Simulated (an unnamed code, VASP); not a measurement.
# Cross-check of InSe between VASP and the unnamed code

Aim: how closely do two programs agree when they are given the same cell, functional and k mesh? The cell is taken from a series of runs on this material, whose earlier steps may have relaxed, scaled, displaced or heated it; both programs get it as it stands.

Main program and level: unnamed code; plane waves, with VASP 6.6.1 beside it; PBE.

### 1. The starting structure

The cell holds 4 atoms: 2 In and 2 Se. Its edges and angles: a = 4.029 Å, b = 4.029 Å, c = 34.000 Å, α = 90.0°, β = 90.0°, γ = 120.0°. Vacuum lies along c.

As a file:

```xyz
4
Lattice="4.0286 0.0000 0.0000 -2.0143 3.4888 0.0000 0.0000 0.0000 34.0000" Properties=species:S:1:pos:R:3
In    0.0000    2.3259   18.3974
In    0.0000    2.3259   15.6026
Se    2.0143    1.1629   19.6916
Se    2.0143    1.1629   14.3084
```

### 2. VASP: G0W0 gap, PBE

Quasiparticle shifts depend on high empty states and on the cores, so they are the hardest test of two PAW sets.

Lines of VASP's logs that name or quote its potential files are left out.

The run reads the wave functions of an earlier VASP run, which isn't shown here.

INCAR

```
SYSTEM = InSe
PREC = Accurate
ENCUT = 300
ISMEAR = 0
SIGMA = 0.01
LREAL = .FALSE.
GGA = PE
NBANDS = 304
ALGO = EVGW0
NELMGW = 1
ENCUTGW = 41
NOMEGA = 64
PRECFOCK = Fast
NBANDSGW = 32
LWAVE = .FALSE.
LCHARG = .FALSE.
```

POSCAR

```
InSe
1.0
    4.0285637739      0.0000000000      0.0000000000
   -2.0142818869      3.4888385689      0.0000000000
    0.0000000000      0.0000000000     34.0000000000
In Se
2 2
Direct
    0.3333333333      0.6666666667      0.5410991520
    0.3333333333      0.6666666667      0.4589008480
    0.6666666667      0.3333333333      0.5791659631
    0.6666666667      0.3333333333      0.4208340369
```

KPOINTS

```
Automatic mesh
0
Gamma
6 6 1
0 0 0
```

Potentials, in the order of the species: In_d_GW and Se_GW (PBE family, release 64).

On the command line:

```sh
> mpirun -np 16 vasp_std
```

Numbers of over 12 decimals in the logs are rounded to 6 here.

The log of the run:

```text
[banner, memory and clock lines left out]
running   16 mpi-ranks, on    1 nodes
 distrk:  each k-point on   16 cores,    1 groups
 distr:  one band on    1 cores,   16 groups

 POSCAR found type information on POSCAR InSe
 POSCAR found :  2 types and       4 ions
|                                                                             |
|           W    W    AA    RRRRR   N    N  II  N    N   GGGG   !!!           |
|           W    W   A  A   R    R  NN   N  II  NN   N  G    G  !!!           |
|           W    W  A    A  R    R  N N  N  II  N N  N  G       !!!           |
|           W WW W  AAAAAA  RRRRR   N  N N  II  N  N N  G  GGG   !            |
|           WW  WW  A    A  R   R   N   NN  II  N   NN  G    G                |
|           W    W  A    A  R    R  N    N  II  N    N   GGGG   !!!           |
|                                                                             |
|     For optimal performance we recommend to set                             |
|       NCORE = 2 up to number-of-cores-per-socket                            |
|     NCORE specifies how many cores store one orbital (NPAR=cpu/NCORE).      |
|     This setting can greatly improve the performance of VASP for DFT.       |
|     The default, NCORE=1 might be grossly inefficient on modern             |
|     multi-core architectures or massively parallel machines. Do your        |
|     Unfortunately you need to use the default for GW and RPA                |
|     calculations (for HF NCORE is supported but not extensively tested      |
|     yet).                                                                   |
|                                                                             |

|                                                                             |
|           W    W    AA    RRRRR   N    N  II  N    N   GGGG   !!!           |
|           W    W   A  A   R    R  NN   N  II  NN   N  G    G  !!!           |
|           W    W  A    A  R    R  N N  N  II  N N  N  G       !!!           |
|           W WW W  AAAAAA  RRRRR   N  N N  II  N  N N  G  GGG   !            |
|           WW  WW  A    A  R   R   N   NN  II  N   NN  G    G                |
|           W    W  A    A  R    R  N    N  II  N    N   GGGG   !!!           |
|                                                                             |
|     The default for ENCUTGWSOFT is different in this version of VASP.       |
|     please manually set ENCUTGWSOFT =41 in the INCAR file.                  |
|                                                                             |

 LDA part: xc-table for (Slater+PW92), standard interpolation
 found WAVECAR, reading the header
 POSCAR, INCAR and KPOINTS ok, starting setup
 FFT: planning ... GRIDC
 FFT: planning ... GRID_SOFT
 FFT: planning ... GRID
 reading WAVECAR
 the WAVECAR file was read successfully
 initial charge from wavefunction

 The Fermi energy was updated, please check that it is located mid-gap
 values below the HOMO (VB) or above the LUMO (CB) will cause erroneous energies
 E-fermi :  -3.1441

 calculate exact exchange contribution
 the WAVEDER file was read successfully
energies w=
    0.000    0.000    0.358    0.000    0.715    0.000    1.071    0.000
    1.424    0.000    1.775    0.000    2.122    0.000    2.465    0.000
    2.805    0.000    3.140    0.000    3.470    0.000    3.796    0.000
    4.118    0.000    4.435    0.000    4.748    0.000    5.058    0.000
    5.365    0.000    5.668    0.000    5.969    0.000    6.269    0.000
    6.566    0.000    6.863    0.000    7.160    0.000    7.457    0.000
    7.755    0.000    8.055    0.000    8.357    0.000    8.663    0.000
    8.973    0.000    9.287    0.000    9.608    0.000    9.936    0.000
   10.272    0.000   10.617    0.000   10.974    0.000   11.343    0.000
   11.725    0.000   12.124    0.000   12.541    0.000   12.979    0.000
   13.440    0.000   13.928    0.000   14.446    0.000   15.000    0.000
   15.593    0.000   16.232    0.000   16.925    0.000   17.679    0.000
   18.506    0.000   19.417    0.000   20.430    0.000   21.563    0.000
   22.841    0.000   24.297    0.000   25.970    0.000   27.918    0.000
   30.213    0.000   32.959    0.000   36.305    0.000   40.468    0.000
   45.788    0.000   52.818    0.000   62.529    0.000   76.790    0.000
 responsefunction array rank=     304
 LDA part: xc-table for (Slater+PW92), standard interpolation

 allocating   4 responsefunctions rank=   304
 shmem allocating  64 responsefunctions rank=   304
 response function shared by NCSHMEM nodes    1
 Doing            4  frequencies on each core in blocks of           64
NQ=   1    0.0000    0.0000    0.0000,
|.........|.........|.........|.........|.........|.........|.........|.........
 performed        526000 updates of chi_q(r,r)
 total number of BLAS operations        318.27 Gflops
NQ=   2    0.1667   -0.0000    0.0000,
|.........|.........|.........|.........|.........|.........|.........|.........
 performed       1441000 updates of chi_q(r,r)
 total number of BLAS operations        848.07 Gflops
NQ=   3    0.3333   -0.0000    0.0000,
|.........|.........|.........|.........|.........|.........|.........|.........
 performed       2356000 updates of chi_q(r,r)
 total number of BLAS operations       1438.59 Gflops
NQ=   4    0.5000   -0.0000    0.0000,
|.........|.........|.........|.........|.........|.........|.........|.........
 performed       3096000 updates of chi_q(r,r)
 total number of BLAS operations       1950.36 Gflops
NQ=   5    0.1667    0.1667    0.0000,
|.........|.........|.........|.........|.........|.........|.........|.........
 performed       4069000 updates of chi_q(r,r)
 total number of BLAS operations       2569.73 Gflops
NQ=   6    0.3333    0.1667    0.0000,
|.........|.........|.........|.........|.........|.........|.........|.........
 performed       5159000 updates of chi_q(r,r)
 total number of BLAS operations       3323.65 Gflops
NQ=   7    0.3333    0.3333    0.0000,
|.........|.........|.........|.........|.........|.........|.........|.........
 performed       5782000 updates of chi_q(r,r)
 total number of BLAS operations       3754.69 Gflops
 resolving degeneracies of screened two electron integrals

 calculate QP shifts <psi_nk| G(iteration)W_0 |psi_nk>: iteration 1
 entering main loop
```

OUTCAR, selected parts (step 2):

```text
ion  position               nearest neighbor table
   1  0.333  0.667  0.541-   3 2.66   3 2.66   3 2.66   2 2.79
   2  0.333  0.667  0.459-   4 2.66   4 2.66   4 2.66   1 2.79
   3  0.667  0.333  0.579-   1 2.66   1 2.66   1 2.66
   4  0.667  0.333  0.421-   2 2.66   2 2.66   2 2.66

  LATTYP: Found a hexagonal cell.
 ALAT       =     4.0285637739
 C/A-ratio  =     8.4397323484

 Subroutine GETGRP returns: Found 12 space group operations
 (whereof 12 operations were pure point group operations)

The static configuration has the point symmetry D_3h.

 Found      7 irreducible k-points:

   k-points           NKPTS =      7   k-points in BZ     NKDIM =     36   number of bands    NBANDS=    304

   dimension x,y,z NGX =    24 NGY =   24 NGZ =  192
   dimension x,y,z NGXF=    48 NGYF=   48 NGZF=  384

   ENCUT  =  300.0 eV  22.05 Ry    4.70 a.u.   5.69  5.69 48.02*2*pi/ulx,y,z

   NELECT =      38.0000    total number of electrons

  energy-cutoff  :      300.00
  volume of cell :      477.87
      direct lattice vectors                 reciprocal lattice vectors
     4.028563774  0.000000000  0.000000000     0.248227422  0.143314169  0.000000000
    -2.014281887  3.488838569  0.000000000     0.000000000  0.286628338  0.000000000
     0.000000000  0.000000000 34.000000000     0.000000000  0.000000000  0.029411765

 k-points in reciprocal lattice and weights: Automatic mesh
   0.00000000  0.00000000  0.00000000       0.028
   0.16666667 -0.00000000  0.00000000       0.167
   0.33333333 -0.00000000  0.00000000       0.167
   0.50000000 -0.00000000  0.00000000       0.083
   0.16666667  0.16666667  0.00000000       0.167
   0.33333333  0.16666667  0.00000000       0.333
   0.33333333  0.33333333  0.00000000       0.056

 E-fermi :  -3.1441

 QP shifts <psi_nk| G(iteration)W_0 |psi_nk>: iteration 1
 for sc-GW calculations column KS-energies equals QP-energies in previous step
 and V_xc(KS)=  KS-energies - (<T + V_ion + V_H > + <T+V_H+V_ion>^1  + <V_x>^1)
 k-point   1 :       0.0000    0.0000    0.0000
  band No.  KS-energies  QP-energies   sigma(KS)   V_xc(KS)     V^pw_x(r,r')   Z            occupation Imag(sigma)
    ...
     16      -4.3964      -4.8110     -12.7151     -12.1697     -14.5022       0.7602       2.0000       0.0414
     17      -4.3224      -4.7232     -12.7722     -12.2462     -14.5450       0.7619       2.0000       0.0398
     18      -4.3224      -4.7232     -12.7722     -12.2462     -14.5450       0.7619       2.0000       0.0398
     19      -4.0161      -4.5546     -11.3617     -10.6552     -12.6742       0.7622       2.0000       0.0359
     20      -2.3423      -1.4570      -9.1032     -10.2249      -6.8767       0.7892       0.0000      -0.0270
     21      -1.1207      -0.2383      -8.4983      -9.6103      -5.6421       0.7935       0.0000      -0.0373
     22       1.1191       2.0777      -8.5595      -9.8133      -5.1708       0.7646       0.0000      -0.0680
     23       1.1191       2.0777      -8.5595      -9.8133      -5.1708       0.7646       0.0000      -0.0680
    ...

 k-point   2 :       0.1667   -0.0000    0.0000
  band No.  KS-energies  QP-energies   sigma(KS)   V_xc(KS)     V^pw_x(r,r')   Z            occupation Imag(sigma)
    ...
     16      -5.3426      -5.8994     -11.9652     -11.2104     -13.9772       0.7377       2.0000       0.0594
     17      -4.7020      -5.1546     -12.5384     -11.9389     -14.3727       0.7549       2.0000       0.0455
     18      -4.5937      -5.0305     -12.6413     -12.0643     -14.4687       0.7571       2.0000       0.0434
     19      -3.9460      -4.4617     -11.5762     -10.9024     -12.9030       0.7654       2.0000       0.0363
     20      -1.4244      -0.3873      -9.6804     -11.0142      -7.3153       0.7776       0.0000      -0.0327
     21      -0.4507       0.3891      -8.2501      -9.3200      -5.2356       0.7849       0.0000      -0.0448
     22       0.4541       1.3814      -8.6712      -9.8733      -5.5463       0.7714       0.0000      -0.0604
     23       1.3225       2.2755      -8.6219      -9.8797      -5.1782       0.7576       0.0000      -0.0783
    ...

 k-point   3 :       0.3333   -0.0000    0.0000
  band No.  KS-energies  QP-energies   sigma(KS)   V_xc(KS)     V^pw_x(r,r')   Z            occupation Imag(sigma)
    ...
     16      -5.6358      -6.2191     -11.7397     -10.9332     -13.9481       0.7232       2.0000       0.0746
     17      -5.2141      -5.7211     -12.2982     -11.6197     -14.2517       0.7473       2.0000       0.0533
     18      -5.0555      -5.5450     -12.4592     -11.8058     -14.4066       0.7491       2.0000       0.0501
     19      -4.2859      -4.8051     -11.6287     -10.9501     -12.9815       0.7651       2.0000       0.0421
     20      -1.4361      -0.7847      -7.9124      -8.7374      -5.1752       0.7896       0.0000      -0.0398
     21      -1.3210      -0.2486      -9.5289     -10.9056      -6.9678       0.7790       0.0000      -0.0318
     22       0.5894       1.2984      -7.8285      -8.7438      -4.5964       0.7747       0.0000      -0.0684
     23       0.8749       1.7042      -8.2818      -9.3579      -5.0411       0.7707       0.0000      -0.0688
    ...

 k-point   4 :       0.5000   -0.0000    0.0000
  band No.  KS-energies  QP-energies   sigma(KS)   V_xc(KS)     V^pw_x(r,r')   Z            occupation Imag(sigma)
    ...
     16      -5.4703      -6.0228     -11.8602     -11.0978     -14.0266       0.7246       2.0000       0.0702
     17      -5.4364      -5.9612     -12.2068     -11.4987     -14.2191       0.7412       2.0000       0.0572
     18      -5.2580      -5.7670     -12.3894     -11.7069     -14.3921       0.7459       2.0000       0.0531
     19      -4.8696      -5.4629     -11.2323     -10.4521     -12.6189       0.7605       2.0000       0.0490
     20      -1.6358      -0.6083      -9.2871     -10.5971      -6.7704       0.7844       0.0000      -0.0287
     21      -1.6199      -0.9864      -8.2112      -9.0166      -5.6256       0.7865       0.0000      -0.0401
     22       0.2739       0.9220      -7.6690      -8.5006      -4.4667       0.7793       0.0000      -0.0624
     23       0.5905       1.3758      -8.1474      -9.1568      -5.0442       0.7780       0.0000      -0.0595
    ...

[... 3 further parts left out ...]
```

(Continued in part 2 of 2.)

[Lines on the potential files, build, host, timing and source positions are cut from VASP's logs without a mark.]

[Logs are printed without paths, hosts, clocks, repeated set-up lines and the standing remarks that a program may print on its own settings, such as how far it seeks lower states.]

[Hosts, paths, dates, database ids (printed as entryN), source tags and the programs' standing remarks are cut or masked in the printed files.]

[VASP runs that did not converge can be left out without a line of their own.]
